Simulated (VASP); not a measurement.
# YIn (Pm-3m) in VASP: further runs, part 2 of 4

VASP 6.6.1. The steps go on from the part before.

## 3. Electric field gradients, r2SCAN (15.21 Å³/atom)

This run uses another cell than the first one, of 15.21 Å³/atom.

The input, POSCAR:

```
YIn
1.0
    3.1216140410      0.0000000000      0.0000000000
    0.0000000000      3.1216140410      0.0000000000
    0.0000000000      0.0000000000      3.1216140410
Y In
1 1
Direct
    0.5000000000      0.5000000000      0.5000000000
    0.0000000000      0.0000000000      0.0000000000
```

The input, INCAR.step1:

```
  PREC = Accurate
  ENCUT = 520
  ISMEAR = -1
  SIGMA = 0.05
  LREAL = F
  LASPH = T
  NELM = 100
  NBANDS = 19
  GGA = PE
  ALGO = Normal
  EDIFF = 1E-4
  LWAVE = T
  LCHARG = F
```

The input, INCAR.step2:

```
  PREC = Accurate
  ENCUT = 520
  EDIFF = 1E-8
  ISMEAR = -1
  SIGMA = 0.05
  LREAL = F
  LASPH = T
  NELM = 100
  ALGO = Normal
  ISIF = 2
  LWAVE = F
  LCHARG = F
  METAGGA = R2SCAN
  LMIXTAU = T
  LEFG = T
  NBANDS = 19
  ISTART = 1
```

The input, KPOINTS:

```
Automatic mesh
0
Gamma
  10 10 10
```

Potentials or basis: VASP PAW PBE potentials, release 64 (Y_sv, In_d).

Command:

```
$ cat potpaw_PBE.64/Y_sv/POTCAR potpaw_PBE.64/In_d/POTCAR > POTCAR
$ cp INCAR.step1 INCAR
$ mpirun -np 1 vasp_std > vasp.out
$ cp INCAR.step2 INCAR
$ mpirun -np 1 vasp_std > vasp.out
```

OUTCAR:

```text
PREC = Accurate
   ENCUT = 520
   EDIFF = 1E-8
   ISMEAR = -1
   LREAL = F
   LASPH = T
   NELM = 100
   ISIF = 2
   METAGGA = R2SCAN
   ISTART = 1

 ion  position               nearest neighbor table
   1  0.500  0.500  0.500-   2 2.70   2 2.70   2 2.70   2 2.70   2 2.70   2 2.70   2 2.70   2 2.70

   2  0.000  0.000  0.000-   1 2.70   1 2.70   1 2.70   1 2.70   1 2.70   1 2.70   1 2.70   1 2.70

  LATTYP: Found a simple cubic cell.
 ALAT       =     3.1216140410

  Lattice vectors:

 A1 = (   3.1216140410,   0.0000000000,   0.0000000000)
 A2 = (   0.0000000000,   3.1216140410,   0.0000000000)
 A3 = (   0.0000000000,   0.0000000000,   3.1216140410)

Analysis of symmetry for initial positions (statically):
=====================================================================
 Subroutine PRICEL returns:
 Original cell was already a primitive cell.

 Routine SETGRP: Setting up the symmetry group for a
 simple cubic supercell.

 Subroutine GETGRP returns: Found 48 space group operations
 (whereof 48 operations were pure point group operations)
 out of a pool of 48 trial point group operations.

The static configuration has the point symmetry O_h .

Analysis of symmetry for dynamics (positions and initial velocities):
=====================================================================
 Subroutine PRICEL returns:
 Original cell was already a primitive cell.

 Routine SETGRP: Setting up the symmetry group for a
 simple cubic supercell.

 Subroutine GETGRP returns: Found 48 space group operations
 (whereof 48 operations were pure point group operations)
 out of a pool of 48 trial point group operations.

The dynamic configuration has the point symmetry O_h .

 Subroutine INISYM returns: Found 48 space group operations
 (whereof 48 operations are pure point group operations),
 and found     1 'primitive' translations

----------------------------------------------------------------------------------------

                                     Primitive cell

  volume of cell :      30.4185

  direct lattice vectors                    reciprocal lattice vectors
     3.121614041  0.000000000  0.000000000     0.320347098  0.000000000  0.000000000
     0.000000000  3.121614041  0.000000000     0.000000000  0.320347098  0.000000000
     0.000000000  0.000000000  3.121614041     0.000000000  0.000000000  0.320347098

  length of vectors
     3.121614041  3.121614041  3.121614041     0.320347098  0.320347098  0.320347098

  position of ions in fractional coordinates (direct lattice)
     0.500000000  0.500000000  0.500000000
     0.000000000  0.000000000  0.000000000

  ion indices of the primitive-cell ions
   primitive index   ion index
                 1           1
                 2           2

----------------------------------------------------------------------------------------

 KPOINTS: Automatic mesh

Automatic generation of k-mesh.
 Grid dimensions read from file:
[... 64 lines left out ...]
   NELM   =    100;   NELMIN=  2; NELMDL=  0     # of ELM steps
   EDIFF  = 0.1E-07   stopping-criterion for ELM
   LREAL  =      F    real-space projection
   EDIFFG = 0.1E-06   stopping-criterion for IOM
   NSW    =      0    number of steps for IOM
   IBRION =     -1    ionic relax: 0-MD 1-quasi-New 2-CG
   NFREE  =      0    steps in history (QN), initial steepest desc. (CG)
   ISIF   =      2    stress and relaxation
   ISYM   =      2    0-nonsym 1-usesym 2-fastsym
   POTIM  = 0.5000    time-step for ionic-motion
   TEBEG  =    0.0;   TEEND  =   0.0 temperature during run
   PSTRESS=    0.0 pullay stress
   NELECT =      24.0000    total number of electrons
   NUPDOWN=      -1.0000    fix difference up-down
   EMIN   =  10.00;   EMAX   =-10.00  energy-range for DOS
   EFERMI =   0.00;   METHOD = LEGACY
   ISMEAR =    -1;   SIGMA  =   0.05  broadening in eV -4-tet -1-fermi 0-gaus
   EFERMI_NEDOS =   21; number of points for ismear=-14 and -15
   IALGO  =     38    algorithm
   IMIX   =      4    mixing-type and parameters
     AMIX     =   0.40;   BMIX     =  1.00
     AMIX_MAG =   1.60;   BMIX_MAG =  1.00
  volume/ion in A,a.u.               =      15.21       102.64
  Fermi-wavevector in a.u.,A,eV,Ry     =   1.512746  2.858676 31.135582  2.288401
  Thomas-Fermi vector in A             =   2.622629
   LORBIT       =      0    0 simple, 1 ext, 2 COOP (PROOUT), +10 PAW based schemes
   METAGGA = R2SCAN    functional components
   LHFCALC =     F    Hartree Fock is set to
   AEXX    =    0.0000 exact exchange contribution
   IVDW    =     0    specifies the selected vdW correction
   LEPSILON=     F    determine dielectric tensor
   LRPA    =     F    only Hartree local field effects (RPA)
 non-spin polarized calculation
  energy-cutoff  :      520.00
  volume of cell :       30.42
 maximum number of plane-waves:       840
 NGX is ok and might be reduce to    24
   NGX = 11   NGY = 11   NGZ = 11

 number of electron      23.9999994 magnetization

 Free energy of the ion-electron system (eV)
  ---------------------------------------------------
  ext. energy  EPLUGINS =         0.00000000
  ---------------------------------------------------
  free energy    TOTEN  =       -39.35890306 eV

  energy without entropy =      -39.35692626  energy(sigma->0) =      -39.35791466

 E-fermi :  11.7648     XC(G=0): -14.1391

 val. band max:       11.7546812470   @ k =   0.5000   0.1000   0.1000
 cond. band min:      11.8035457452   @ k =   0.5000   0.2000   0.0000
 fundamental gap:      0.0488644981
 Fermi energy:        11.7647988108

 k-point     1 :       0.0000    0.0000    0.0000
  band No.  band energies     occupation
      1     -31.4248      2.00000
      2     -10.5493      2.00000
      3     -10.5493      2.00000
      4     -10.5493      2.00000
      5      -4.6288      2.00000
      6      -4.6288      2.00000
[... 505 lines left out ...]
      6      -4.0816      2.00000
[... 11 lines left out ...]
     18      22.3829      0.00000
     19      23.6407      0.00000

 [... further k-points ...]
[... 5 lines left out ...]
  --------------------------------------------------------------------------------------
  -------------------------------------------------------------------------------------
  Total       20.6646770     20.6646770     20.6646770     -0.0000000     -0.0000000      0.0000000
  in kB     1088.4327150   1088.4327150   1088.4327150     -0.0000000     -0.0000000      0.0000000
  external PRESSURE =    1088.4327150 kB  Pullay stress =       0.0000000 kB

 VOLUME and BASIS-vectors are now :
 -----------------------------------------------------------------------------
  energy-cutoff  :      520.00
  volume of cell :       30.42
      direct lattice vectors                 reciprocal lattice vectors
     3.121614041  0.000000000  0.000000000     0.320347098  0.000000000  0.000000000
     0.000000000  3.121614041  0.000000000     0.000000000  0.320347098  0.000000000
     0.000000000  0.000000000  3.121614041     0.000000000  0.000000000  0.320347098

 POSITION                                       TOTAL-FORCE (eV/Angst)
 -----------------------------------------------------------------------------------
      1.56081      1.56081      1.56081         0.000000      0.000000      0.000000
      0.00000      0.00000      0.00000         0.000000      0.000000      0.000000
 -----------------------------------------------------------------------------------
    total drift:                                0.000000      0.000000     -0.000000

  FREE ENERGIE OF THE ION-ELECTRON SYSTEM (eV)
  ---------------------------------------------------
  free  energy   TOTEN  =       -39.3589030551 eV

  energy  without entropy=      -39.3569262579  energy(sigma->0) =      -39.35791466

 Electric field gradients (V/A^2)
---------------------------------------------------------------------
 ion       V_xx      V_yy      V_zz      V_xy      V_xz      V_yz
---------------------------------------------------------------------
   1      -0.000     0.000    -0.000     0.000     0.000     0.000
   2      -0.000    -0.000    -0.000     0.000    -0.000     0.000
---------------------------------------------------------------------

 Electric field gradients after diagonalization (V/A^2)
 (convention: |V_zz| > |V_xx| > |V_yy|)
----------------------------------------------------------------------
 ion       V_xx      V_yy      V_zz     asymmetry (V_yy - V_xx)/ V_zz
----------------------------------------------------------------------
   1      -0.000    -0.000     0.000       0.277
   2      -0.000    -0.000    -0.000      -0.361
----------------------------------------------------------------------

           NMR quadrupolar parameters

 Cq : quadrupolar parameter    Cq=e*Q*V_zz/h
 eta: asymmetry parameters     (V_yy - V_xx)/ V_zz
 Q  : nuclear electric quadrupole moment in mb (millibarn)
----------------------------------------------------------------------
 ion       Cq(MHz)       eta       Q (mb)
----------------------------------------------------------------------
   1       0.000       0.277       1.000
   2      -0.000      -0.361       1.000
----------------------------------------------------------------------
```

OUTCAR.step1:

```text
PREC = Accurate
   ENCUT = 520
   ISMEAR = -1
   LREAL = F
   LASPH = T
   NELM = 100
[... 748 lines left out ...]
 -----------------------------------------------------------------------------------
      1.56081      1.56081      1.56081         0.000000      0.000000      0.000000
      0.00000      0.00000      0.00000         0.000000      0.000000      0.000000
 -----------------------------------------------------------------------------------
    total drift:                                0.000000      0.000000     -0.000000

  FREE ENERGIE OF THE ION-ELECTRON SYSTEM (eV)
  ---------------------------------------------------
  free  energy   TOTEN  =        -5.3198188108 eV

  energy  without entropy=       -5.3174443258  energy(sigma->0) =       -5.31863157
```

It took 65 s on 1 thread of Intel Xeon Platinum 8488C (Sapphire Rapids), shared host; peak memory 0.18 GiB.

Results:

| Quantity | Value |
| --- | --- |
| Free energy | -39.3589 eV |
| Pressure | 108.8 GPa |
| Band gap on the k mesh | zero (bands 12 and 13 overlap by 0.65 eV) |
| Largest electric field gradient by atom | zero within the noise of the run |

Caveat: the PAW data sets were made with another functional, which shifts forces and pressure a little; spin-orbit coupling is left out, which moves the levels of the heavy elements.

[end of part 2 of 4]
